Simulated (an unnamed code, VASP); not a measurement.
## ZrB2 (ZrB2 strained to the junction's net) in two plane-wave programs

One calculation is typed for both programs; each brings its own data sets. How far apart do they land? The structure shown is the end of the unnamed-code relaxation below.

Main program and level: unnamed code; plane waves, with VASP 6.6.1 beside it; PBE with D3(BJ).

## 1. The structure

The structure is hexagonal, space group P6/mmm (No. 191). Conventional cell: a = 3.180 Å, b = 3.180 Å, c = 3.489 Å, α = 90.00°, β = 90.00°, γ = 120.00°. Zr has 12 B at 2.53 Å nearest. Nearest to B lie 3 B at 1.84 Å and 6 Zr at 2.53 Å. Farther neighbours are not listed.

## 2. The unnamed code: relaxation, PBE with D3(BJ)

The unnamed code runs on its default PAW (the set named soft_2) files.

This run makes the geometry at which the two programs are then compared.

input.yaml

```yaml
crystal:
  lattice:
    - [3.18, 0.0, 0.0]
    - [-1.59, 2.753960784, 0.0]
    - [0.0, 0.0, 3.55]
  atoms:
    - { symbol: Zr, position: [0.0, 0.0, 0.0] }
    - { symbol: B, position: [0.3333333333, 0.6666666667, 0.5] }
    - { symbol: B, position: [0.6666666667, 0.3333333333, 0.5] }
kpoints:
  mp_grid: { grid: [12, 12, 9] }
scf:
  occupations: { method: fermi_dirac, width: 0.1 }
  max_iter: 150
hamiltonian:
  xc: pbe
  dispersion: d3bj
relax:
  f_tol: 0.01
  max_steps: 40
  cell: { fix: [a, b, angles] }
```

On the command line:

```sh
dft run input.yaml --threads 4 --pin off --max-ram 10240MiB --backend cpu --events-out ev --progress --plain --runs-dir out
```

Numbers of over 12 decimals in the logs are rounded to 6 here.

The log of the run:

```text
Engine: dft, aarch64-unknown-linux-gnu
Pseudopotentials: kind: paw
Pseudopotential: Zr, paw, valence charge 12, recommended cutoff 420 eV (normal), Zr.paw
Pseudopotential: B, paw, valence charge 3, recommended cutoff 420 eV (normal), B.paw
Functional definition: PBE
  parameter kappa = 0.804
  parameter beta = 0.066725
  exchange = pbe_x(kappa = kappa, mu = beta*pi^2/3)
  correlation = pbe_c(beta = beta)
Crystal: 3 atoms, lattice volume = 31.089 Å³
Basis set: ecut = 420 eV, 575 PW (Γ), exchange–correlation on 48×48×48 points (8 copies of the dense FFT grid, shifted against one another)
Bands: 13, of which v1, the nominal top of the filled ones, is band 9 counted from 1 (8 counted from 0)
Symmetry: 24 space group operations
Space group: P6/mmm (ITA 191), of the structure as read, at distance tolerance 3.1e-5 Å
k-points: 95 of 1296
Non-local potential: Zr, projectors of the file, l = 0: 3, l = 1: 2, l = 2: 2, l = 3: 2
Non-local potential: B, projectors of the file, l = 0: 2, l = 1: 2, l = 2: 1
PAW form: soft (Blöchl's): semilocal exchange-correlation on the pseudo side does not see the compensation charge
PAW one-centre angular grid: Zr, 590 points (default); XC on 64 Gauss nodes
PAW one-centre angular grid: B, 110 points (default); XC on 64 Gauss nodes
Initial density: superposition of atomic densities (neutral atoms: chi_scale 0, normalization atom), corrected by the library's trained network
Initial wavefunctions: pseudopotential atomic-orbital guess
Functional: x = pbe(κ = 0.804, μ = 0.219515), c = pbe(β = 0.066725)
SCF iter   1: F=—  HF=-4499.883792 eV  |F-HF|=—  |Δ(HF+E_count)|=         —  Δρ=1.50e-3  dr2=5.46e-4  ethr=1.77e-3  ⟨swp⟩=4.8  Hψ=5998  notcnv=0
preconditioner: auto → none  [metal: Δε(μ)=0.144 eV  Ē_g=8.770 eV  σ=0.100 eV  W_gap=0.34  n_scr=8 (ndim 8)  ℏωp=21.1 eV  f_vac=0.000  D(μ)=0.23/eV (n_scr^D=0)  sad-step TF]
SCF iter   2: F=—  HF=-4499.883772 eV  |F-HF|=—  |Δ(HF+E_count)|=   1.99e-5  Δρ=8.94e-4  dr2=2.85e-4  ethr=3.03e-6  ⟨swp⟩=2.1  Hψ=2708  notcnv=0
SCF iter   3: F=—  HF=-4499.883767 eV  |F-HF|=—  |Δ(HF+E_count)|=   5.58e-6  Δρ=3.63e-4  dr2=3.68e-5  ethr=1.58e-6  ⟨swp⟩=2.0  Hψ=1718  notcnv=0
SCF iter   4: F=—  HF=-4499.883770 eV  |F-HF|=—  |Δ(HF+E_count)|=   3.34e-6  Δρ=1.15e-4  dr2=2.47e-6  ethr=2.04e-7  ⟨swp⟩=2.9  Hψ=2104  notcnv=0
SCF iter   5: F=—  HF=-4499.883770 eV  |F-HF|=—  |Δ(HF+E_count)|=   4.58e-7  Δρ=6.86e-5  dr2=1.04e-6  ethr=1.37e-8  ⟨swp⟩=2.0  Hψ=2109  notcnv=0
SCF iter   6: F=—  HF=-4499.883769 eV  |F-HF|=—  |Δ(HF+E_count)|=   3.74e-7  Δρ=2.47e-5  dr2=1.31e-7  ethr=5.77e-9  ⟨swp⟩=2.7  Hψ=2090  notcnv=0
SCF iter   7: F=-4499.883769 eV  HF=-4499.883769 eV  |F-HF|=7.87e-9  |Δ(HF+E_count)|=   4.80e-8  Δρ=7.18e-6  dr2=1.03e-8  ethr=5.56e-10  ⟨swp⟩=4.0  Hψ=3566  notcnv=0
SCF 1 converged in 7 iterations: F = -4499.883769 eV  dr2 = 1.03e-8
  greatest PAW one-centre occupation: 0.996 electrons in one spin orbital (limit 2), on the Zr atom at site 0 (counted from 0), in its partial waves of l = 0
relax step   1: F+E_penalty+E_count = -4499.88376934 eV  Δ(F+E_penalty+E_count) = +0.000e0 eV  max|allowed force component| = 2.961e-16 eV/Å  Δτ_max = 0.0000 Å  P = -7.925 GPa  Ω = 31.089 Å³  fix = [a, b, alpha, beta, gamma]  reactions: a -8.187, b -8.187 GPa  (7 SCF iters, dr2 threshold 1.00e-7 eV, accepted)
[...]
relax step   3: F+E_penalty+E_count = -4499.89678035 eV  Δ(F+E_penalty+E_count) = -1.132e-2 eV  max|allowed force component| = 6.353e-16 eV/Å  Δτ_max = 0.0000 Å  P = -4.370 GPa  Ω = 30.581 Å³  energy of the carried Pulay correction = +6.444e-4 eV  fix = [a, b, alpha, beta, gamma]  reactions: a -6.408, b -6.408 GPa  (5 SCF iters, dr2 threshold 3.00e-7 eV, accepted)
[...]
relax step   4: F+E_penalty+E_count = -4499.89682394 eV  Δ(F+E_penalty+E_count) = -4.359e-5 eV  max|allowed force component| = 3.886e-16 eV/Å  Δτ_max = 0.0000 Å  P = -4.227 GPa  Ω = 30.561 Å³  energy of the carried Pulay correction = +6.694e-4 eV  fix = [a, b, alpha, beta, gamma]  reactions: a -6.334, b -6.334 GPa  (3 SCF iters, dr2 threshold 2.18e-7 eV, accepted)
[...]
relax step   5: F+E_penalty+E_count = -4499.89623218 eV  Δ(F+E_penalty+E_count) = +5.918e-4 eV  max|allowed force component| = 3.886e-16 eV/Å  Δτ_max = 0.0000 Å  P = -4.249 GPa  Ω = 30.561 Å³  fix = [a, b, alpha, beta, gamma]  reactions: a -6.346, b -6.346 GPa  stress off target by 5.39e-2 GPa on what of the cell is left free  SCF on the basis re-selected at this cell (its energy is not comparable with the rows above)  (5 SCF iters)
[...]
relax step   6: F+E_penalty+E_count = -4499.89623760 eV  Δ(F+E_penalty+E_count) = -5.416e-6 eV  max|allowed force component| = 4.626e-16 eV/Å  Δτ_max = 0.0000 Å  P = -4.221 GPa  Ω = 30.558 Å³  energy of the carried Pulay correction = +4.793e-6 eV  fix = [a, b, alpha, beta, gamma]  reactions: a -6.332, b -6.332 GPa  (3 SCF iters, dr2 threshold 7.27e-9 eV, accepted)
[...]
relax step   7: F+E_penalty+E_count = -4499.89623541 eV  Δ(F+E_penalty+E_count) = +2.187e-6 eV  max|allowed force component| = 4.441e-16 eV/Å  Δτ_max = 0.0000 Å  P = -4.221 GPa  Ω = 30.558 Å³  fix = [a, b, alpha, beta, gamma]  reactions: a -6.332, b -6.332 GPa  stress off target by 3.77e-5 GPa on what of the cell is left free  SCF on the basis re-selected at this cell (its energy is not comparable with the rows above)  (4 SCF iters)
basis re-selected at this cell: Δ(F+E_penalty+E_count) = +2.187e-6 eV, ΔP = -0.000 GPa vs the last step (what re-selecting the basis moved, of the pressure what is left beyond the Pulay correction that the steps carried, after the strain that the cell walked since its last selection, with what the two solves' SCF thresholds leave and, on support functions, any second-order correction that the steps lacked; it is no m [...]
SCF converged after 4 iterations
Free energy (F): -4499.896235 eV
Harris-Foulkes:  -4499.896235 eV  (|F-HF|=5.46e-12)
Internal energy: -4499.888044 eV  (E = F + TS)
E sigma→0 (E₀):  -4499.892140 eV
Entropy (-TS):   -0.008191 eV (-2.730 meV/atom)
Fermi energy:    15.927246 eV
--- Per-component energies (eV) ---
  E_band       = -23.268677
  E_kinetic    = 435.676329
  E_local      = -553.164955  (includes V_loc(G=0)·N_el)
  E_nonlocal   = 100.546680
  E_hartree    = 175.275227
  E_xc         = -229.122455
  E_vxc        = -271.575119  (∫ρ·V_xc dr)
  E_paw        = -3110.911523  (= ΣΔE_a)
  E_vpaw       = -85.302109  (= ΣTr[D̂ρ^β])
  E_aug_tail   = 0.000018  (compensation charges beyond the density's cutoff)
  E_ewald      = -1317.010333
  E_disp       = -1.177033  (pairwise vdW)
  E_smearing   = -0.008191  (= −TS)
  E_closure    = 0.000000  (closes the sum)
  Σ components = -4499.896235   (vs F -4499.896235, Δ=0.00e0)
--- Forces (eV/Å), atoms counted from 1 ---
  atom   1  Zr     0.00000000     0.00000000     0.00000000
  atom   2  B      0.00000000    -0.00000000    -0.00000000
  atom   3  B      0.00000000     0.00000000     0.00000000
  max |Σ_I F_I| component: 3.70e-17 eV/Å
--- Stress (GPa, compression-positive) ---
       -6.332155       0.000000       0.000000
       -0.000000      -6.332155      -0.000000
        0.000000      -0.000000      -0.000038
  P = ⅓ Tr σ = -4.2214 GPa (-42.214 kbar)
--- Relaxed structure (5 steps of the walk, 5 accepted, 2 SCFs on fresh bases) ---
  F+E_penalty+E_count = -4499.89623541 eV   max|allowed force component| = 4.441e-16 eV/Å   (the final SCF, on the basis selected at the relaxed cell)
  cell:  # Å, volume = 30.5577 Å³
    - [3.180000, 0, 0]
    - [-1.590000, 2.753961, 0]
    - [0, 0, 3.489279]
  atoms:
    - { symbol: Zr, position: [0, 0, 0] }
    - { symbol: B, position: [0.333333, 0.666667, 0.500000] }
    - { symbol: B, position: [0.666667, 0.333333, 0.500000] }
```

The job ended after 4.2 s (4 threads of Arm Neoverse V1, shared host; peak memory 0.36 GiB).

## 3. VASP: single point, PBE with D3(BJ)

The same cell, functional, mesh and smearing now go to VASP, with its own data sets.

Lines of VASP's logs that name or quote its potential files are left out.

INCAR

```
SYSTEM = ZrB2
PREC = Accurate
ENCUT = 500
EDIFF = 1E-06
NELM = 120
ISMEAR = -1
SIGMA = 0.1
LREAL = .FALSE.
ALGO = Normal
GGA = PE
IVDW = 12
NBANDS = 15
LASPH = .TRUE.
LORBIT = 11
LWAVE = .FALSE.
LCHARG = .FALSE.
ISIF = 2
GGA_COMPAT = .FALSE.
```

POSCAR

```
ZrB2
1.0
    3.1800000000      0.0000000000      0.0000000000
   -1.5900000000      2.7539607840      0.0000000000
    0.0000000000      0.0000000000      3.4892794375
Zr B
1 2
Direct
    0.0000000000      0.0000000000      0.0000000000
    0.3333333333      0.6666666667      0.5000000000
    0.6666666667      0.3333333333      0.5000000000
```

KPOINTS

```
Automatic mesh
0
Gamma
12 12 9
0 0 0
```

Potentials, in the order of the species: Zr_sv and B (PBE family, release 64).

On the command line:

```sh
mpirun -np 1 vasp_std
```

The log of the run:

```text
[banner, memory and clock lines left out]
running    1 mpi-ranks, on    1 nodes
 distrk:  each k-point on    1 cores,    1 groups
 distr:  one band on    1 cores,    1 groups

 POSCAR found type information on POSCAR ZrB
 POSCAR found :  2 types and       3 ions
 LDA part: xc-table for (Slater+PW92), standard interpolation
 POSCAR, INCAR and KPOINTS ok, starting setup
 FFT: planning ... GRIDC
 FFT: planning ... GRID_SOFT
 FFT: planning ... GRID
 WAVECAR not read
 entering main loop
       N       E                     dE             d eps       ncg     rms          rms(c)
DAV:   1     0.987815175002E+02    0.98782E+02   -0.94448E+03  2858   0.116E+03
DAV:   2    -0.235031804425E+02   -0.12228E+03   -0.11827E+03  3613   0.296E+02
DAV:   3    -0.275316035927E+02   -0.40284E+01   -0.40061E+01  4570   0.468E+01
DAV:   4    -0.275981377028E+02   -0.66534E-01   -0.66527E-01  3244   0.558E+00
DAV:   5    -0.275997328294E+02   -0.15951E-02   -0.15951E-02  4415   0.585E-01    0.220E+01
DAV:   6    -0.250198212221E+02    0.25799E+01   -0.60919E+00  3495   0.171E+01    0.891E+00
DAV:   7    -0.249762754934E+02    0.43546E-01   -0.72775E-01  4244   0.541E+00    0.313E+00
DAV:   8    -0.249796519711E+02   -0.33765E-02   -0.10098E-01  3450   0.274E+00    0.548E-01
DAV:   9    -0.249753907519E+02    0.42612E-02   -0.20981E-02  3597   0.113E+00    0.187E-01
DAV:  10    -0.249751942639E+02    0.19649E-03   -0.12033E-03  3381   0.325E-01    0.428E-02
DAV:  11    -0.249752009765E+02   -0.67127E-05   -0.57151E-05  4040   0.726E-02    0.118E-02
DAV:  12    -0.249751996250E+02    0.13515E-05   -0.31591E-06  3403   0.126E-02    0.408E-03
DAV:  13    -0.249751996155E+02    0.94903E-08   -0.34117E-07  1614   0.551E-03
   1 F= -.26151914E+02 E0= -.26147820E+02  d E =-.818876E-02
```

OUTCAR, selected parts (step 3):

```text
ion  position               nearest neighbor table
   1  0.000  0.000  0.000-   2 2.53   3 2.53   2 2.53   3 2.53   2 2.53   2 2.53   3 2.53   3 2.53
                             3 2.53   3 2.53   2 2.53   2 2.53
   2  0.333  0.667  0.500-   3 1.84   3 1.84   3 1.84   1 2.53   1 2.53   1 2.53   1 2.53   1 2.53
                             1 2.53
   3  0.667  0.333  0.500-   2 1.84   2 1.84   2 1.84   1 2.53   1 2.53   1 2.53   1 2.53   1 2.53
                             1 2.53

  LATTYP: Found a hexagonal cell.
 ALAT       =     3.1800000000
 C/A-ratio  =     1.0972576847

 Subroutine GETGRP returns: Found 24 space group operations
 (whereof 24 operations were pure point group operations)

The static configuration has the point symmetry D_6h.

 Found     95 irreducible k-points:

   k-points           NKPTS =     95   k-points in BZ     NKDIM =     95   number of bands    NBANDS=     15

   dimension x,y,z NGX =    24 NGY =   24 NGZ =   28
   dimension x,y,z NGXF=    48 NGYF=   48 NGZF=   56

   ENCUT  =  500.0 eV  36.75 Ry    6.06 a.u.   5.80  5.80  6.36*2*pi/ulx,y,z

   NELECT =      18.0000    total number of electrons

 k-points in reciprocal lattice and weights: Automatic mesh
   0.00000000  0.00000000  0.00000000       0.001
   0.08333333  0.00000000  0.00000000       0.005
   0.16666667  0.00000000  0.00000000       0.005
   0.25000000  0.00000000  0.00000000       0.005
   0.33333333  0.00000000  0.00000000       0.005
   0.41666667 -0.00000000  0.00000000       0.005
   0.50000000  0.00000000  0.00000000       0.002
   0.08333333  0.08333333  0.00000000       0.005
   0.16666667  0.08333333  0.00000000       0.009
[...]
0.33333333  0.25000000  0.44444444       0.019
   0.33333333  0.33333333  0.44444444       0.003

 average (electrostatic) potential at core
       1 -72.7092       2 -21.9941       3 -21.9941

 E-fermi :  10.6265

 k-point     1 :       0.0000    0.0000    0.0000
  band No.  band energies     occupation
    ...
      5      -2.1416      2.00000
      6       7.8469      2.00000
      7       7.8469      2.00000
      8       8.0432      2.00000
      9       8.3755      2.00000
     10      14.0175      0.00000
     11      14.0175      0.00000
     12      14.9320      0.00000
     13      14.9320      0.00000
     14      15.2741      0.00000
    ...

 k-point     2 :       0.0833    0.0000    0.0000
  band No.  band energies     occupation
    ...
      5      -2.0020      2.00000
      6       7.4448      2.00000
      7       7.8547      2.00000
      8       8.1690      2.00000
      9       8.2156      2.00000
     10      13.9319      0.00000
     11      14.0384      0.00000
     12      14.2492      0.00000
     13      14.3503      0.00000
     14      15.8820      0.00000
    ...

 k-point     3 :       0.1667    0.0000    0.0000
  band No.  band energies     occupation
    ...
      5      -1.5995      2.00000
      6       6.4934      2.00000
      7       7.8394      2.00000
      8       7.8474      2.00000
      9       8.4489      2.00000
     10      13.0843      0.00000
     11      13.7103      0.00000
     12      13.9708      0.00000
     13      14.6005      0.00000
     14      16.7958      0.00000
    ...

 Edisp (eV)   -1.17671

  Total      -1.17797    -1.17797     0.04347     0.00000     0.00000     0.00000
  in kB     -61.76264   -61.76264     2.27930     0.00000     0.00000     0.00000
  external pressure =      -40.42 kB  Pullay stress =        0.00 kB

  energy-cutoff  :      500.00
  volume of cell :       30.56
      direct lattice vectors                 reciprocal lattice vectors
     3.180000000  0.000000000  0.000000000     0.314465409  0.181556688  0.000000000
    -1.590000000  2.753960784  0.000000000     0.000000000  0.363113377  0.000000000
     0.000000000  0.000000000  3.489279438     0.000000000  0.000000000  0.286592123

 POSITION                                       TOTAL-FORCE (eV/Angst)
 -----------------------------------------------------------------------------------
      0.00000      0.00000      0.00000        -0.000000      0.000000     -0.000000
     -0.00000      1.83597      1.74464        -0.000000      0.000000     -0.000000
      1.59000      0.91799      1.74464         0.000000      0.000000      0.000000
 -----------------------------------------------------------------------------------
    total drift:                               -0.000000      0.000000     -0.000000

  FREE ENERGIE OF THE ION-ELECTRON SYSTEM (eV)
  ---------------------------------------------------
  free  energy   TOTEN  =       -26.1519141360 eV

  energy  without entropy=      -26.1437253759  energy(sigma->0) =      -26.14781976

 total charge
# of ion       s       p       d       tot
------------------------------------------
    1        2.169   6.033   1.781   9.983
    2        0.665   1.240   0.000   1.905
    3        0.665   1.240   0.000   1.905
--------------------------------------------------
tot          3.498   8.514   1.781  13.793

[... 3 further parts left out ...]
```

Dispersion corrections of this kind ignore metallic screening and tend to overbind metals.

## 4. Comparison

Known differences besides the potentials themselves: the cutoff is 420 eV in the unnamed code and 500 eV in VASP; the unnamed code's pressure holds a Pulay correction, VASP's none. Total energies have different zeros and are not compared.

Both answers:

| quantity | unnamed code | VASP | difference |
| --- | --- | --- | --- |
| pressure (GPa) | -4.22 | -4.04 | -0.18 |

## 5. Summary of results

```yaml
difference_in_pressure_single_point_pbe_with_d3_bj: -0.18 GPa
```

The difference in pressure is -0.18 GPa (single point, PBE with D3(BJ)), within the 1 GPa picked in this series as the mark of a large difference. Such differences can come from data sets, numerical settings and the points named under the comparisons, not from the functional's error against experiment.

[Lines on the potential files, build, host, timing and source positions are cut from VASP's logs without a mark.]

[Logs are printed without paths, hosts, clocks, repeated set-up lines and the standing remarks that a program may print on its own settings, such as how far it seeks lower states.]

[Hosts, paths, dates, database ids (printed as entryN), source tags and the programs' standing remarks are cut or masked in the printed files.]

[VASP runs that did not converge can be left out without a line of their own.]
